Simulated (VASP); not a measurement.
# InAsCl2 in VASP: further runs

One slab, InAsCl2, is run at these levels: PBE+D3(BJ); tasks: single point.

All numbers are computed with VASP 6.6.1; they aren't measurements. Logs are shortened: lines on timing, memory, paths and dates and some standing lists are left out, and cuts for length are marked.

### Step 1. The structure

The cell holds a slab with vacuum, 4 atoms: a = 4.262 Å, b = 4.262 Å, c = 32.000 Å, α = 90.00°, β = 90.00°, γ = 120.00°.

The cell was built by a generator and needn't be a form met in nature.

### Step 2. Single point, PBE+D3(BJ)

Contents of INCAR:

```
SYSTEM = InAsCl2
PREC = Accurate ; ENCUT = 520
EDIFF = 1E-6 ; ISMEAR = 0
SIGMA = 0.1 ; LREAL = .FALSE.
LASPH = .TRUE. ; NELM = 100
ALGO = Normal ; ISIF = 2
LWAVE = .FALSE. ; LCHARG = .TRUE.
LDIPOL = .TRUE. ; IDIPOL = 3
DIPOL = 0.5 0.5 0.502 ; GGA = PE
IVDW = 12 ; LELF = .TRUE.
LVHAR = .TRUE. ; LVACPOTAV = .TRUE.
NBANDS = 24
```

Contents of KPOINTS:

```
regular mesh
0
G
  6 6 1
  0 0 0
```

Contents of POSCAR:

```
InAsCl2
1.0
    4.2621300000      0.0000000000      0.0000000000
   -2.1310650000      3.6911128542      0.0000000000
    0.0000000000      0.0000000000     32.0000000000
In As Cl
1 1 2
Direct
    0.3333333333      0.6666666667      0.5135937500
    0.6666666667      0.3333333333      0.4864062500
    0.3333333333      0.6666666667      0.5898437500
    0.6666666667      0.3333333333      0.4173437500
```

Potentials or basis: VASP PAW PBE potentials, release 64 (In_d, As, Cl).

Command:

```sh
$ cat potpaw_PBE.64/In_d/POTCAR potpaw_PBE.64/As/POTCAR potpaw_PBE.64/Cl/POTCAR > POTCAR
$ mpirun -np 1 vasp_std > vasp.out
```

OUTCAR:

```text
SYSTEM = InAsCl2
   PREC = Accurate
   ENCUT = 520
   EDIFF = 1E-6
   ISMEAR = 0
   LREAL = .FALSE.
   LASPH = .TRUE.
   NELM = 100
   ISIF = 2
   GGA = PE
   IVDW = 12
 IVDW          = 12

 ion  position               nearest neighbor table
   1  0.333  0.667  0.514-   3 2.44   2 2.61   2 2.61   2 2.61
   2  0.667  0.333  0.486-   4 2.21   1 2.61   1 2.61   1 2.61
   3  0.333  0.667  0.590-   1 2.44
   4  0.667  0.333  0.417-   2 2.21

  LATTYP: Found a hexagonal cell.
 ALAT       =     4.2621300000
 C/A-ratio  =     7.5079830977

  Lattice vectors:

 A1 = (   4.2621300000,   0.0000000000,   0.0000000000)
 A2 = (  -2.1310650000,   3.6911128542,   0.0000000000)
 A3 = (   0.0000000000,   0.0000000000,  32.0000000000)

Analysis of symmetry for initial positions (statically):
=====================================================================
 Subroutine PRICEL returns:
 Original cell was already a primitive cell.

 Routine SETGRP: Setting up the symmetry group for a
 hexagonal supercell.

 Subroutine GETGRP returns: Found  6 space group operations
 (whereof  6 operations were pure point group operations)
 out of a pool of 24 trial point group operations.

The static configuration has the point symmetry C_3v.

Analysis of symmetry for dynamics (positions and initial velocities):
=====================================================================
 Subroutine PRICEL returns:
 Original cell was already a primitive cell.

 Routine SETGRP: Setting up the symmetry group for a
 hexagonal supercell.

 Subroutine GETGRP returns: Found  6 space group operations
 (whereof  6 operations were pure point group operations)
 out of a pool of 24 trial point group operations.

The dynamic configuration has the point symmetry C_3v.

 Subroutine INISYM returns: Found  6 space group operations
 (whereof  6 operations are pure point group operations),
 and found     1 'primitive' translations

----------------------------------------------------------------------------------------

                                     Primitive cell

  volume of cell :     503.4241

  direct lattice vectors                    reciprocal lattice vectors
     4.262130000  0.000000000  0.000000000     0.234624472  0.135460502  0.000000000
    -2.131065000  3.691112854  0.000000000     0.000000000  0.270921004  0.000000000
     0.000000000  0.000000000 32.000000000     0.000000000  0.000000000  0.031250000

  length of vectors
     4.262130000  4.262130000 32.000000000     0.270921004  0.270921004  0.031250000

  position of ions in fractional coordinates (direct lattice)
     0.333333333  0.666666667  0.513593750
     0.666666667  0.333333333  0.486406250
     0.333333333  0.666666667  0.589843750
     0.666666667  0.333333333  0.417343750

  ion indices of the primitive-cell ions
   primitive index   ion index
                 1           1
                 2           2
                 3           3
                 4           4

----------------------------------------------------------------------------------------

 KPOINTS: regular mesh

Automatic generation of k-mesh.
 Grid dimensions read from file:
 generate k-points for:    6    6    1

 Generating k-lattice:

  Cartesian coordinates                     Fractional coordinates (reciprocal lattice)
     0.039104079  0.022576750  0.000000000     0.166666667  0.000000000  0.000000000
     0.000000000  0.045153501  0.000000000     0.000000000  0.166666667  0.000000000
     0.000000000  0.000000000  0.031250000     0.000000000  0.000000000  1.000000000

  Length of vectors
     0.045153501  0.045153501  0.031250000

  Shift w.r.t. Gamma in fractional coordinates (k-lattice)
     0.000000000  0.000000000  0.000000000

 Subroutine IBZKPT returns following result:
 ===========================================

 Found      7 irreducible k-points:

 Following reciprocal coordinates:
            Coordinates               Weight
  0.000000  0.000000  0.000000      1.000000
  0.166667 -0.000000  0.000000      6.000000
  0.333333  0.000000  0.000000      6.000000
  0.500000  0.000000  0.000000      3.000000
  0.166667  0.166667  0.000000      6.000000
  0.333333  0.166667  0.000000     12.000000
  0.333333  0.333333  0.000000      2.000000
   k-points           NKPTS =      7   k-points in BZ     NKDIM =      7   number of bands    NBANDS=     24
   number of dos      NEDOS =    301   number of ions     NIONS =      4
   total plane-waves  NPLWV = 245760
   dimension x,y,z NGX =    32 NGY =   32 NGZ =  240
   dimension x,y,z NGXF=    64 NGYF=   64 NGZF=  480
   ions per type =               1   1   2
   NGX,Y,Z   is equivalent  to a cutoff of  12.48, 12.48, 12.47 a.u.
   NGXF,Y,Z  is equivalent  to a cutoff of  24.96, 24.96, 24.94 a.u.
 SYSTEM =  InAsCl2
   PREC   = accura    normal or accurate (medium, high low for compatibility)
   ISTART =      0    job   : 0-new  1-cont  2-samecut
   ICHARG =      2    charge: 1-file 2-atom 10-const
   ISPIN  =      1    spin polarized calculation?
   LNONCOLLINEAR =      F non collinear calculations
   LSORBIT =      F    spin-orbit coupling
   LASPH  =      T    aspherical Exc in radial PAW
   ENCUT  =  520.0 eV  38.22 Ry    6.18 a.u.   7.92  7.92 59.50*2*pi/ulx,y,z
   NELM   =    100;   NELMIN=  2; NELMDL= -5     # of ELM steps
   EDIFF  = 0.1E-05   stopping-criterion for ELM
   LREAL  =      F    real-space projection
   EDIFFG = 0.1E-04   stopping-criterion for IOM
   NSW    =      0    number of steps for IOM
   IBRION =     -1    ionic relax: 0-MD 1-quasi-New 2-CG
   NFREE  =      0    steps in history (QN), initial steepest desc. (CG)
   ISIF   =      2    stress and relaxation
   ISYM   =      2    0-nonsym 1-usesym 2-fastsym
   POTIM  = 0.5000    time-step for ionic-motion
   TEBEG  =    0.0;   TEEND  =   0.0 temperature during run
   PSTRESS=    0.0 pullay stress
   NELECT =      32.0000    total number of electrons
   NUPDOWN=      -1.0000    fix difference up-down
   EMIN   =  10.00;   EMAX   =-10.00  energy-range for DOS
   EFERMI =   0.00;   METHOD = LEGACY
   ISMEAR =     0;   SIGMA  =   0.10  broadening in eV -4-tet -1-fermi 0-gaus
   EFERMI_NEDOS =   21; number of points for ismear=-14 and -15
   IALGO  =     38    algorithm
   IMIX   =      4    mixing-type and parameters
     AMIX     =   0.40;   BMIX     =  1.00
     AMIX_MAG =   1.60;   BMIX_MAG =  1.00
  volume/ion in A,a.u.               =     125.86       849.32
  Fermi-wavevector in a.u.,A,eV,Ry     =   0.653351  1.234655  5.807892  0.426868
  Thomas-Fermi vector in A             =   1.723564
   LORBIT       =      0    0 simple, 1 ext, 2 COOP (PROOUT), +10 PAW based schemes
   GGA     = PE    functional components
   LHFCALC =     F    Hartree Fock is set to
   AEXX    =    0.0000 exact exchange contribution
   IVDW    =    12    specifies the selected vdW correction
   LEPSILON=     F    determine dielectric tensor
   LRPA    =     F    only Hartree local field effects (RPA)
 non-spin polarized calculation
 Gauss-broadening in eV      SIGMA  =   0.10
  energy-cutoff  :      520.00
  volume of cell :      503.42
 maximum number of plane-waves:     13650
 NGX is ok and might be reduce to    32
   NGX = 15   NGY = 15   NGZ =119

 dipolmoment           0.000000      0.000000     -0.000005 electrons x Angstroem

 number of electron      31.9999998 magnetization

 dipolmoment           0.000000      0.000000      0.141771 electrons x Angstroem

 Free energy of the ion-electron system (eV)
  ---------------------------------------------------
  ext. energy  EPLUGINS =         0.00000000
  ---------------------------------------------------
  free energy    TOTEN  =       -12.84297725 eV

  energy without entropy =      -12.84297725  energy(sigma->0) =      -12.84297725

 E-fermi :  -4.2531     XC(G=0):  -2.2497

 val. band max:       -4.7437013830   @ k =   0.0000   0.0000   0.0000
 cond. band min:      -3.8160131285   @ k =   0.0000   0.0000   0.0000
 fundamental gap:      0.9276882545
 Fermi energy:        -4.2530937566

 k-point     1 :       0.0000    0.0000    0.0000
  band No.  band energies     occupation
      1     -20.2443      2.00000
      2     -19.2171      2.00000
      3     -18.9281      2.00000
      4     -18.9281      2.00000
      5     -18.7645      2.00000
      6     -18.7645      2.00000
[... 16 lines left out ...]
     23       1.3286      0.00000
     24       1.7933      0.00000

 k-point     2 :       0.1667   -0.0000    0.0000
  band No.  band energies     occupation
      1     -20.2270      2.00000
      2     -19.2064      2.00000
      3     -18.9459      2.00000
      4     -18.9133      2.00000
      5     -18.7706      2.00000
      6     -18.7657      2.00000
[... 16 lines left out ...]
     23       1.6683      0.00000
     24       2.2294      0.00000

 k-point     3 :       0.3333    0.0000    0.0000
  band No.  band energies     occupation
      1     -20.1931      2.00000
      2     -19.1835      2.00000
      3     -18.9799      2.00000
      4     -18.8841      2.00000
      5     -18.7823      2.00000
      6     -18.7674      2.00000
[... 16 lines left out ...]
     23       2.5869      0.00000
     24       2.8615      0.00000

 k-point     4 :       0.5000    0.0000    0.0000
  band No.  band energies     occupation
      1     -20.1766      2.00000
      2     -19.1710      2.00000
      3     -18.9965      2.00000
      4     -18.8698      2.00000
      5     -18.7879      2.00000
      6     -18.7678      2.00000
[... 16 lines left out ...]
     23       3.2023      0.00000
     24       3.9338      0.00000

 k-point     5 :       0.1667    0.1667    0.0000
  band No.  band energies     occupation
      1     -20.2015      2.00000
      2     -19.1891      2.00000
      3     -18.9697      2.00000
      4     -18.8936      2.00000
      5     -18.7783      2.00000
      6     -18.7682      2.00000
[... 16 lines left out ...]
     23       2.2934      0.00000
     24       2.8833      0.00000

 k-point     6 :       0.3333    0.1667    0.0000
  band No.  band energies     occupation
      1     -20.1765      2.00000
      2     -19.1694      2.00000
      3     -18.9926      2.00000
      4     -18.8754      2.00000
      5     -18.7852      2.00000
      6     -18.7707      2.00000
[... 16 lines left out ...]
     23       3.4519      0.00000
     24       3.6306      0.00000

 k-point     7 :       0.3333    0.3333    0.0000
  band No.  band energies     occupation
      1     -20.1683      2.00000
      2     -19.1607      2.00000
      3     -18.9972      2.00000
      4     -18.8742      2.00000
      5     -18.7842      2.00000
      6     -18.7747      2.00000
[... 16 lines left out ...]
     23       3.7191      0.00000
     24       3.7848      0.00000

------------------------ aborting loop because EDIFF is reached ----------------------------------------

 Edisp (eV)   -0.64164

 E8    (eV) :    -0.2807

  FORCE on cell =-STRESS in cart. coord.  units (eV):
  Direction    XX          YY          ZZ          XY          YZ          ZX
  --------------------------------------------------------------------------------------
  -------------------------------------------------------------------------------------
  Total       1.92861     1.92861    -3.49712    -0.00000     0.00000    -0.00000
  in kB       6.13790     6.13790   -11.12978    -0.00000     0.00000    -0.00000
  external pressure =        0.38 kB  Pullay stress =        0.00 kB

 VOLUME and BASIS-vectors are now :
 -----------------------------------------------------------------------------
  energy-cutoff  :      520.00
  volume of cell :      503.42
      direct lattice vectors                 reciprocal lattice vectors
     4.262130000  0.000000000  0.000000000     0.234624472  0.135460502  0.000000000
    -2.131065000  3.691112854  0.000000000     0.000000000  0.270921004  0.000000000
     0.000000000  0.000000000 32.000000000     0.000000000  0.000000000  0.031250000

 POSITION                                       TOTAL-FORCE (eV/Angst)
 -----------------------------------------------------------------------------------
     -0.00000      2.46074     16.43500         0.000000     -0.000000      1.112823
      2.13107      1.23037     15.56500         0.000000     -0.000000     -0.237843
     -0.00000      2.46074     18.87500        -0.000000     -0.000000     -1.153999
      2.13107      1.23037     13.35500         0.000000      0.000000      0.279018
 -----------------------------------------------------------------------------------
    total drift:                               -0.000000     -0.000000      0.000657

  FREE ENERGIE OF THE ION-ELECTRON SYSTEM (eV)
  ---------------------------------------------------
  free  energy   TOTEN  =       -13.4846151070 eV

  energy  without entropy=      -13.4846151070  energy(sigma->0) =      -13.48461511

 vacuum level on the upper side and lower side of the slab         2.769         1.139
```

Run time: 3.3 min. Hardware: 1 thread of Intel Xeon Platinum 8259CL at 2.50GHz (Skylake/Cascade Lake), shared host; peak memory 0.58 GiB.

Results:

| Item | Value |
| --- | --- |
| Free energy | -13.4846 eV |
| Largest force | 1.154 eV/Å |
| Band gap on the k mesh | 0.93 eV, direct |
| Dispersion energy per atom | -0.160 eV |
| Ionisation potential of the upper face | 7.51 eV |

Forces on the atoms (eV/Å):
```
In   0.000  0.000  1.113
As   0.000  0.000 -0.238
Cl   0.000  0.000 -1.154
Cl   0.000  0.000  0.279
```

Caveat: spin-orbit coupling is left out, which moves the levels of the heavy elements.

### Step 3. Single point, PBE+D3(BJ)

Edit INCAR of step 2 so:

```diff
@@ -2,3 +2,3 @@
 PREC = Accurate ; ENCUT = 520
-EDIFF = 1E-6 ; ISMEAR = 0
+EDIFF = 1E-7 ; ISMEAR = 0
 SIGMA = 0.1 ; LREAL = .FALSE.
```

Contents of KPOINTS:

```
Automatic mesh
0
G
  6 6 1
  0 0 0
```

POSCAR is that of step 2.

Potentials or basis: VASP PAW PBE potentials, release 64 (In_d, As, Cl).

Command:

```sh
$ cat potpaw_PBE.64/In_d/POTCAR potpaw_PBE.64/As/POTCAR potpaw_PBE.64/Cl/POTCAR > POTCAR
$ mpirun -np 1 vasp_std > vasp.out
```

Run time: 3.6 min. Hardware: 1 thread of Intel Xeon Platinum 8259CL at 2.50GHz (Skylake/Cascade Lake), shared host; peak memory 0.58 GiB.

The run converged. Its results:

```
Free energy                            : -13.4846 eV
Largest force                          : 1.154 eV/Å
Band gap on the k mesh                 : 0.93 eV, direct
Dispersion energy per atom             : -0.160 eV
Ionisation potential of the upper face : 7.51 eV
```

Forces on the atoms (eV/Å):
```
In   0.000  0.000  1.113
As   0.000  0.000 -0.238
Cl   0.000  0.000 -1.154
Cl   0.000  0.000  0.279
```

Levels at points of the mesh, in eV from the valence-band top:
| k point | band 14 | band 15 | band 16 | band 17 | band 18 | band 19 |
| --- | --- | --- | --- | --- | --- | --- |
| (0.00, 0.00, 0.00) | -0.83 | 0.00 | 0.00 | 0.93 | 1.71 | 4.82 |
| (0.50, 0.00, 0.00) | -1.47 | -1.34 | -0.59 | 1.92 | 2.72 | 4.18 |

Caveat: spin-orbit coupling is left out, which moves the levels of the heavy elements. A hybrid or GW would open this gap; PBE tends to underestimate it.
